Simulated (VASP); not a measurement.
A convergence study with VASP on InAs (zinc blende): one setting is varied, all else stays as given below, so the limit is that of these other settings.

```
InAs
1.0
    0.00000     3.03000     3.03000
    3.03000     0.00000     3.03000
    3.03000     3.03000     0.00000
In As
1 1
Direct
  0.00000   0.00000   0.00000
  0.25000   0.25000   0.25000
```

Calculation: PBEsol GGA, VASP's PBE PAW potentials (set 64) (plane waves; VASP). The tightest run used: 550 eV cut-off, 17×17×17 Γ-centred mesh, tetrahedra with Blöchl corrections, potentials In_d As.

```json
[
 {"setting": "3×3×3 mesh", "E (eV/atom)": "-4.0084", "pressure (GPa)": "2.69", "irreducible k-points": "4"},
 {"setting": "4×4×4 mesh", "E (eV/atom)": "-4.1727", "pressure (GPa)": "1.43", "irreducible k-points": "8"},
 {"setting": "5×5×5 mesh", "E (eV/atom)": "-4.2188", "pressure (GPa)": "1.07", "irreducible k-points": "10"},
 {"setting": "6×6×6 mesh", "E (eV/atom)": "-4.2341", "pressure (GPa)": "0.95", "irreducible k-points": "16"}
]
```

**Question.** These are the cheaper rows. Estimate the results at 17×17×17 mesh, and how far the last row shown lies from them.

**Answer.** 
```json
[
 {"quantity": "E (eV/atom)", "tightest run": "-4.2443", "last row shown is off by": "0.0102"},
 {"quantity": "pressure (GPa)", "tightest run": "0.86", "last row shown is off by": "0.08"}
]
```

The compound is InAs in the zinc blende structure. The cell was not relaxed at this level.
